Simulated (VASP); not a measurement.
# HWCl6 (P4/mmm) in VASP: a series of runs

Runs on HWCl6. Level: PBE. Tasks: relaxation of cell and atoms.

Everything below comes from runs of VASP 6.6.1. Logs are shortened: lines on timing, memory, paths and dates and some standing lists are left out, and cuts for length are marked.

## 1. Starting point

Symmetry: P4/mmm, No. 123, tetragonal system. Conventional cell: a = 4.475 Å, b = 4.475 Å, c = 8.939 Å, α = 90.00°, β = 90.00°, γ = 90.00°. H (site symmetry 4/mmm) has 12 Cl at 3.16 to 3.17 Å as nearest neighbours. W (site symmetry 4/mmm) is surrounded by 12 Cl at 3.16 Å. Around Cl (site symmetry 4/mmm) lie 4 H at 3.16 Å and 8 Cl at 3.17 Å. Cl (site symmetry 4/mmm) is surrounded by 8 Cl at 3.16 Å and 4 W at 3.16 Å. Cl (site symmetry 2mm) has 2 W at 3.16 Å and 8 Cl at 3.16 to 3.17 Å and 2 H at 3.17 Å as nearest neighbours.

The cell was built by a generator and needn't be a form met in nature.

## 2. Relaxation of cell and atoms, PBE

The input, INCAR:

```
SYSTEM = HWCl6
  PREC = Normal
  ENCUT = 520
  EDIFF = 1E-4
  ISMEAR = 0
  SIGMA = 0.15
  LREAL = .False.
  LASPH = .True.
  NELM = 60
  ALGO = Fast
  ISIF = 3
  LWAVE = .False.
  LCHARG = .False.
  GGA = PE
  IBRION = 2
  NSW = 24
  EDIFFG = -0.08
```

The input, KPOINTS:

```
Automatic mesh
0
Gamma
  3 3 2
  0 0 0
```

The input, POSCAR:

```
HWCl6
1.0
    4.4750369000      0.0000000000      0.0000000000
    0.0000000000      4.4750369000      0.0000000000
    0.0000000000      0.0000000000      8.9388022800
H W Cl
1 1 6
Direct
    0.0000000000      0.0000000000      0.0000000000
    0.0000000000      0.0000000000      0.5000000000
    0.5000000000      0.5000000000      0.0000000000
    0.5000000000      0.5000000000      0.5000000000
    0.5000000000      0.0000000000      0.2506273700
    0.5000000000      0.0000000000      0.7493726300
    0.0000000000      0.5000000000      0.2506273700
    0.0000000000      0.5000000000      0.7493726300
```

Potentials or basis: VASP PAW PBE potentials, release 64 (H, W_sv, Cl).

Command:

```sh
$ cat potpaw_PBE.64/H/POTCAR potpaw_PBE.64/W_sv/POTCAR potpaw_PBE.64/Cl/POTCAR > POTCAR
$ mpirun -np 1 vasp_std > vasp.out
```

OUTCAR:

```text
SYSTEM = HWCl6
   PREC = Normal
   ENCUT = 520
   EDIFF = 1E-4
   ISMEAR = 0
   LREAL = .False.
   LASPH = .True.
   NELM = 60
   ISIF = 3
   GGA = PE
   IBRION = 2
   NSW = 24
   EDIFFG = -0.08

 ion  position               nearest neighbor table
   1  0.000  0.000  0.000-
   2  0.000  0.000  0.500-
   3  0.500  0.500  0.000-
   4  0.500  0.500  0.500-
   5  0.500  0.000  0.251-
   6  0.500  0.000  0.749-
   7  0.000  0.500  0.251-
   8  0.000  0.500  0.749-

  LATTYP: Found a simple tetragonal cell.
 ALAT       =     4.4750369000
 C/A-ratio  =     1.9974812454

  Lattice vectors:

 A1 = (   4.4750369000,   0.0000000000,   0.0000000000)
 A2 = (   0.0000000000,   4.4750369000,   0.0000000000)
 A3 = (   0.0000000000,   0.0000000000,   8.9388022800)

Analysis of symmetry for initial positions (statically):
=====================================================================
 Subroutine PRICEL returns:
 Original cell was already a primitive cell.

 Routine SETGRP: Setting up the symmetry group for a
 simple tetragonal supercell.

 Subroutine GETGRP returns: Found 16 space group operations
 (whereof 16 operations were pure point group operations)
 out of a pool of 16 trial point group operations.

The static configuration has the point symmetry D_4h.

Analysis of symmetry for dynamics (positions and initial velocities):
=====================================================================
 Subroutine PRICEL returns:
 Original cell was already a primitive cell.

 Routine SETGRP: Setting up the symmetry group for a
 simple tetragonal supercell.

 Subroutine GETGRP returns: Found 16 space group operations
 (whereof 16 operations were pure point group operations)
 out of a pool of 16 trial point group operations.

The dynamic configuration has the point symmetry D_4h.

 Subroutine INISYM returns: Found 16 space group operations
 (whereof 16 operations are pure point group operations),
 and found     1 'primitive' translations

----------------------------------------------------------------------------------------

                                     Primitive cell

  volume of cell :     179.0081

  direct lattice vectors                    reciprocal lattice vectors
     4.475036900  0.000000000  0.000000000     0.223461845  0.000000000  0.000000000
     0.000000000  4.475036900  0.000000000     0.000000000  0.223461845  0.000000000
     0.000000000  0.000000000  8.938802280     0.000000000  0.000000000  0.111871811

  length of vectors
     4.475036900  4.475036900  8.938802280     0.223461845  0.223461845  0.111871811

  position of ions in fractional coordinates (direct lattice)
     0.000000000  0.000000000  0.000000000
     0.000000000  0.000000000  0.500000000
     0.500000000  0.500000000  0.000000000
     0.500000000  0.500000000  0.500000000
     0.500000000  0.000000000  0.250627370
     0.500000000  0.000000000  0.749372630
     0.000000000  0.500000000  0.250627370
     0.000000000  0.500000000  0.749372630

  ion indices of the primitive-cell ions
   primitive index   ion index
                 1           1
                 2           2
                 3           3
                 4           4
                 5           5
                 6           6
                 7           7
                 8           8

----------------------------------------------------------------------------------------

 KPOINTS: Automatic mesh

Automatic generation of k-mesh.
 Grid dimensions read from file:
 generate k-points for:    3    3    2

 Generating k-lattice:

  Cartesian coordinates                     Fractional coordinates (reciprocal lattice)
     0.074487282  0.000000000  0.000000000     0.333333333  0.000000000  0.000000000
     0.000000000  0.074487282  0.000000000     0.000000000  0.333333333  0.000000000
     0.000000000  0.000000000  0.055935906     0.000000000  0.000000000  0.500000000

  Length of vectors
     0.074487282  0.074487282  0.055935906

  Shift w.r.t. Gamma in fractional coordinates (k-lattice)
     0.000000000  0.000000000  0.000000000

[... 41 lines left out ...]
   LRPA    =     F    only Hartree local field effects (RPA)
 conjugate gradient relaxation of ions
 non-spin polarized calculation
 RMM-DIIS sequential band-by-band and
 Gauss-broadening in eV      SIGMA  =   0.15
  energy-cutoff  :      520.00
  volume of cell :      179.01
 maximum number of plane-waves:      4861
   NGX = 17   NGY = 17   NGZ = 33

--------------------------------------- Ionic step        1  -------------------------------------------

 number of electron      57.0000067 magnetization

 Free energy of the ion-electron system (eV)
  ---------------------------------------------------
  ext. energy  EPLUGINS =         0.00000000
  ---------------------------------------------------
  free energy    TOTEN  =       -18.14782393 eV

  energy without entropy =      -17.99292054  energy(sigma->0) =      -18.07037224

------------------------ aborting loop because EDIFF is reached ----------------------------------------

  FORCE on cell =-STRESS in cart. coord.  units (eV):
  Direction    XX          YY          ZZ          XY          YZ          ZX
  --------------------------------------------------------------------------------------
  -------------------------------------------------------------------------------------
  Total       -7.5743453     -7.5743453    -11.7774217      0.0000000      0.0000000      0.0000000
  in kB      -67.7927280    -67.7927280   -105.4115591      0.0000000      0.0000000      0.0000000
  external PRESSURE =     -80.3323384 kB  Pullay stress =       0.0000000 kB
[... 107 lines left out ...]
  FREE ENERGIE OF THE ION-ELECTRON SYSTEM (eV)
  ---------------------------------------------------
  free  energy   TOTEN  =       -20.3282858898 eV

  energy  without entropy=      -20.2303236095  energy(sigma->0) =      -20.27930475

 E-fermi :   4.6478     XC(G=0): -10.2862

 val. band max:        4.5964388089   @ k =   0.3333   0.3333   0.5000
 cond. band min:       4.6855088425   @ k =   0.3333   0.3333   0.0000
 fundamental gap:      0.0890700336
 Fermi energy:         4.6478422403

 k-point     1 :       0.0000    0.0000    0.0000
  band No.  band energies     occupation
      1     -71.0549      2.00000
      2     -35.1673      2.00000
      3     -35.1673      2.00000
      4     -34.9672      2.00000
      5     -13.2653      2.00000
      6     -11.3880      2.00000
[... 211 lines left out ...]
     33       6.2448      0.00000
     34       6.4095      0.00000

[... ionic steps 4 to 16 ...]

--------------------------------------- Ionic step       17  -------------------------------------------

 number of electron      57.0000058 magnetization

------------------------ aborting loop because EDIFF is reached ----------------------------------------

  FORCE on cell =-STRESS in cart. coord.  units (eV):
  Direction    XX          YY          ZZ          XY          YZ          ZX
  --------------------------------------------------------------------------------------
  -------------------------------------------------------------------------------------
  Total        0.8306099      0.8306099     -2.1054452      0.0000000     -0.0000000      0.0000000
  in kB        7.8720994      7.8720994    -19.9543411      0.0000000     -0.0000000      0.0000000
  external PRESSURE =      -1.4033808 kB  Pullay stress =       0.0000000 kB
[... 69 lines left out ...]
  energy  without entropy=      -21.7089445852  energy(sigma->0) =      -21.74344656

--------------------------------------- Ionic step       19  -------------------------------------------

 number of electron      57.0000045 magnetization

 Free energy of the ion-electron system (eV)
  ---------------------------------------------------
  ext. energy  EPLUGINS =         0.00000000
  ---------------------------------------------------
  free energy    TOTEN  =       -21.83750628 eV

  energy without entropy =      -21.76687284  energy(sigma->0) =      -21.80218956

 E-fermi :   1.8852     XC(G=0):  -8.8690

 val. band max:        1.8663424110   @ k =   0.3333   0.3333   0.0000
 cond. band min:       2.2845281590   @ k =   0.3333   0.3333   0.0000
 fundamental gap:      0.4181857481
 Fermi energy:         1.8852106489

 k-point     1 :       0.0000    0.0000    0.0000
  band No.  band energies     occupation
      1     -73.7026      2.00000
      2     -37.7927      2.00000
      3     -37.7927      2.00000
      4     -37.5992      2.00000
      5     -15.4483      2.00000
      6     -13.8051      2.00000
[... 246 lines left out ...]
  FREE ENERGIE OF THE ION-ELECTRON SYSTEM (eV)
  ---------------------------------------------------
  free  energy   TOTEN  =       -21.8375062790 eV

  energy  without entropy=      -21.7668728424  energy(sigma->0) =      -21.80218956

 reached required accuracy - stopping structural energy minimisation
```

It took 8.3 min on 1 thread of Intel Xeon Platinum 8375C at 2.90GHz (Ice Lake), shared host; peak memory 0.22 GiB.

What came out:

| Property | Result |
| --- | --- |
| Free energy | -21.8375 eV |
| Relaxed volume | 21.72 Å³/atom |
| Relaxed cell | a = 4.214 Å, b = 4.214 Å, c = 9.783 Å, α = 90.00°, β = 90.00°, γ = 90.00° |
| Space group after relaxing (to 0.05 Å) | P4/mmm (No. 123) |
| Energy gained by relaxing | 461.2 meV/atom |
| Ionic steps | 19 |
| Pressure after relaxing | 0.2 GPa |
| Band gap on the k mesh | none (metal or under the smearing width) |

Step by step:
| step | energy change (eV) | largest force (eV/Å) | pressure (GPa) | volume (Å³) |
| --- | --- | --- | --- | --- |
| 1 | 0.0000 | 1.7406 | -8.03 | 179.01 |
| 2 | -1.7605 | 1.7707 | -3.44 | 151.45 |
| 3 | -2.1805 | 1.4017 | 4.23 | 134.96 |
| 4 | -2.7455 | 0.6271 | 5.09 | 136.05 |
| 5 | -2.8249 | 0.0924 | 6.39 | 136.68 |
| 6 | -3.0667 | 0.2671 | -1.58 | 155.30 |
| 7 | -3.0825 | 0.1991 | -0.21 | 151.13 |
| 8 | -3.1571 | 0.2139 | -0.14 | 152.11 |
| 9 | -3.3619 | 0.2672 | 0.15 | 154.68 |
| 10 | -3.5214 | 0.2776 | 2.16 | 158.17 |
| 11 | -3.5600 | 0.3217 | 1.22 | 162.09 |
| 12 | -3.5846 | 0.3998 | 0.26 | 166.95 |
| 13 | -3.5876 | 0.4565 | 0.23 | 168.61 |
| 14 | -3.5866 | 0.5115 | -0.58 | 171.96 |
| 15 | -3.5884 | 0.4557 | -0.55 | 170.31 |
| 16 | -3.5884 | 0.4451 | -0.30 | 169.34 |
| 17 | -3.5883 | 0.4451 | -0.14 | 169.05 |
| 18 | -3.6301 | 0.3612 | -0.03 | 170.22 |
| 19 | -3.6897 | 0.0008 | 0.23 | 173.76 |

Final structure:
```xyz
8
Lattice="4.2145 0.0000 0.0000 0.0000 4.2145 0.0000 0.0000 0.0000 9.7830" Properties=species:S:1:pos:R:3 pbc="T T T"
H     0.0000    0.0000    0.0000
W     0.0000    0.0000    4.8915
Cl    2.1072    2.1072    0.0000
Cl    2.1072    2.1072    4.8915
Cl    2.1072    0.0000    3.2122
Cl    2.1072    0.0000    6.5709
Cl    0.0000    2.1072    3.2122
Cl    0.0000    2.1072    6.5709
```

Caveat: the k mesh is coarse (spacing up to 0.47 Å⁻¹), so the values aren't converged; this functional lacks dispersion, which binds the layers, so the pressure and a relaxed spacing across them are unreliable; an odd number of electrons without spin polarisation forces a metal; a magnetic or distorted state may lie lower; the relaxation stopped at a loose force limit of 0.08 eV/Å, so its end isn't a converged minimum. The run has no spin-orbit coupling, so splittings on W are missing.

## 3. Relaxation of cell and atoms, PBE

This run uses another cell than the first one, of 23.30 Å³/atom, 1.041 times its volume.

INCAR is that of step 2.

The input, KPOINTS:

```
Automatic mesh
0
Gamma
  3 3 3
  0 0 0
```

The input, POSCAR:

```
HWCl6
1.0
    4.3887462600      2.5338438300      2.7930665300
   -4.3887462600      2.5338438300      2.7930665300
    0.0000000000     -5.0676876700      2.7930665300
H W Cl
1 1 6
Direct
    0.5000000000      0.5000000000      0.5000000000
    0.0000000000      0.0000000000      0.0000000000
    0.7225254200      0.0732588700      0.7225254200
    0.0732588700      0.7225254200      0.7225254200
    0.2774745800      0.2774745800      0.9267411300
    0.9267411300      0.2774745800      0.2774745800
    0.2774745800      0.9267411300      0.2774745800
    0.7225254200      0.7225254200      0.0732588700
```

Potentials or basis: VASP PAW PBE potentials, release 64 (H, W_sv, Cl).

Command:

```sh
$ cat potpaw_PBE.64/H/POTCAR potpaw_PBE.64/W_sv/POTCAR potpaw_PBE.64/Cl/POTCAR > POTCAR
$ mpirun -np 1 vasp_std > vasp.out
```

It took 4 min on 1 thread of Intel Xeon Platinum 8375C at 2.90GHz (Ice Lake), shared host; peak memory 0.2 GiB.

It converged, with:

```yaml
Free_energy: -30.2444 eV
Relaxed_volume: 30.94 Å³/atom
Relaxed_cell: a = 6.412 Å, b = 6.412 Å, c = 6.412 Å, α = 100.80°, β = 100.80°, γ = 100.80°
Space_group_after_relaxing_to_0.05_Å: R-3m (No. 166)
Energy_gained_by_relaxing: 89.8 meV/atom
Ionic_steps: 15
Pressure_after_relaxing: -0.1 GPa
Largest_force_after_relaxing: 0.033 eV/Å
Band_gap_on_the_k_mesh: none (metal or under the smearing width)
```

Forces in eV/Å, atoms in the order of the input:
```
H    0.000  0.000  0.000
W    0.000  0.000  0.000
Cl   0.022 -0.013 -0.021
Cl  -0.022 -0.013 -0.021
Cl   0.000 -0.026  0.021
Cl   0.022  0.013  0.021
Cl  -0.022  0.013  0.021
Cl   0.000  0.026 -0.021
```

Stress tensor (GPa, compression positive):
```
-0.04  0.00  0.00
 0.00 -0.04  0.00
 0.00  0.00 -0.23
```

The path:
```csv
step,energy change (eV),largest force (eV/Å),pressure (GPa),volume (Å³)
1,0.0000,1.6544,8.42,186.36
2,0.2818,2.0537,-6.24,221.36
3,-0.4941,0.4401,0.19,200.33
4,-0.4946,0.4160,0.33,199.95
5,-0.4946,0.3913,0.46,199.67
6,-0.5585,0.2836,0.47,202.31
7,-0.6054,0.2279,0.52,207.05
8,-0.6349,0.2065,0.33,211.11
9,-0.6911,0.1435,-0.01,223.62
10,-0.7020,0.1107,-0.17,250.10
11,-0.7093,0.0781,-0.10,242.85
12,-0.7115,0.2316,0.53,248.09
13,-0.7158,0.0889,0.22,245.67
14,-0.7034,0.2825,-0.83,252.27
15,-0.7181,0.0327,-0.10,247.51
```

Final structure:
```
CELL_PARAMETERS angstrom
4.94034 2.85231 2.92740
-4.94034 2.85231 2.92740
0.00000 -5.70462 2.92740
ATOMIC_POSITIONS crystal
H 0.50000 0.50000 0.50000
W 0.00000 0.00000 0.00000
Cl 0.73828 0.06825 0.73828
Cl 0.06825 0.73828 0.73828
Cl 0.26171 0.26171 0.93175
Cl 0.93175 0.26172 0.26171
Cl 0.26172 0.93175 0.26171
Cl 0.73828 0.73828 0.06825
```

Levels at points of the mesh, in eV from the Fermi level:
```tsv
k point	band 25	band 26	band 27	band 28	band 29	band 30	band 31	band 32
(0.00, 0.00, 0.00)	-1.47	-1.33	-1.33	-0.96	-0.07	0.86	0.86	1.06
```

Caveat: the k mesh is coarse (spacing up to 0.37 Å⁻¹), so the values aren't converged; the volume moved by over 15 % at a fixed basis, so the end points are rough; an odd number of electrons without spin polarisation forces a metal; a magnetic or distorted state may lie lower; the relaxation stopped at a loose force limit of 0.08 eV/Å, so its end isn't a converged minimum. The run has no spin-orbit coupling, so splittings on W are missing.

## 4. Relaxation of cell and atoms, PBE

This run uses another cell than the first one, of 23.58 Å³/atom, 1.054 times its volume.

INCAR is that of step 3.

KPOINTS is that of step 3.

The input, POSCAR:

```
HWCl6
1.0
    3.1000000000      1.7897858300      5.6666666700
   -3.1000000000      1.7897858300      5.6666666700
    0.0000000000     -3.5795716700      5.6666666700
H W Cl
1 1 6
Direct
    0.5000000000      0.5000000000      0.5000000000
    0.0000000000      0.0000000000      0.0000000000
    0.0800000000      0.7650000000      0.3950000000
    0.7650000000      0.3950000000      0.0800000000
    0.2350000000      0.6050000000      0.9200000000
    0.6050000000      0.9200000000      0.2350000000
    0.3950000000      0.0800000000      0.7650000000
    0.9200000000      0.2350000000      0.6050000000
```

Command:

```sh
$ cat potpaw_PBE.64/H/POTCAR potpaw_PBE.64/W_sv/POTCAR potpaw_PBE.64/Cl/POTCAR > POTCAR
$ mpirun -np 1 vasp_std > vasp.out
```

Wall time 6.6 min (1 thread of Intel Xeon Platinum 8375C at 2.90GHz (Ice Lake), shared host); peak memory 0.26 GiB.

The run converged. Its results:

* Free energy: -30.7701 eV
* Relaxed volume: 22.94 Å³/atom
* Relaxed cell: a = 6.591 Å, b = 6.591 Å, c = 6.591 Å, α = 55.97°, β = 55.97°, γ = 55.97°
* Space group after relaxing (to 0.05 Å): R-3 (No. 148)
* Energy gained by relaxing: 26.9 meV/atom
* Ionic steps: 17
* Pressure after relaxing: 0.1 GPa
* Largest force after relaxing: 0.067 eV/Å
* Band gap on the k mesh: none (metal or under the smearing width)

Forces in eV/Å, atoms in the order of the input:
```
H    0.000  0.000  0.000
W    0.000  0.000  0.000
Cl   0.053  0.033  0.025
Cl   0.002 -0.062  0.025
Cl  -0.002  0.062 -0.025
Cl   0.055 -0.029 -0.025
Cl  -0.055  0.029  0.025
Cl  -0.053 -0.033 -0.025
```

Step by step:
```
step  energy change (eV)  largest force (eV/Å)  pressure (GPa)  volume (Å³)
   1              0.0000                0.9373           -3.96       188.64
   2             -0.0296                0.9744            4.70       173.16
   3             -0.1822                0.1438            0.09       180.19
   4             -0.1822                0.1359           -0.05       180.02
   5             -0.1449                0.4571            2.27       176.57
   6             -0.1820                0.1375            0.30       179.85
   7             -0.1873                0.0963            0.43       180.15
   8             -0.1951                0.0893            0.28       181.00
   9             -0.1811                0.2130            0.26       182.70
  10             -0.1953                0.0813            0.26       181.39
  11             -0.2004                0.0701            0.03       182.39
  12             -0.2018                0.2228           -0.94       184.95
  13             -0.2031                0.1804           -0.76       184.11
  14             -0.2019                0.1035           -0.28       182.86
  15             -0.2031                0.1313           -0.41       183.54
  16             -0.2078                0.0854           -0.42       183.54
  17             -0.2154                0.0669            0.10       183.53
```

Final structure:
```
H W Cl
1.0
     3.09266    1.78555    5.53935
    -3.09266    1.78555    5.53935
     0.00000   -3.57109    5.53935
H W Cl
1 1 6
Direct
  0.50000 0.50000 0.50000
  0.00000 0.00000 0.00000
  0.09001 0.76999 0.38178
  0.76999 0.38178 0.09001
  0.23001 0.61822 0.90999
  0.61822 0.90999 0.23001
  0.38178 0.09001 0.76999
  0.90999 0.23001 0.61822
```

Levels at points of the mesh, in eV from the Fermi level:
```csv
k point,band 25,band 26,band 27,band 28,band 29,band 30,band 31,band 32
"(0.00, 0.00, 0.00)",-1.79,-1.69,-1.69,-1.55,0.13,0.59,0.59,0.77
```

Caveat: the k mesh is coarse (spacing up to 0.41 Å⁻¹), so the values aren't converged; an odd number of electrons without spin polarisation forces a metal; a magnetic or distorted state may lie lower; the relaxation stopped at a loose force limit of 0.08 eV/Å, so its end isn't a converged minimum.
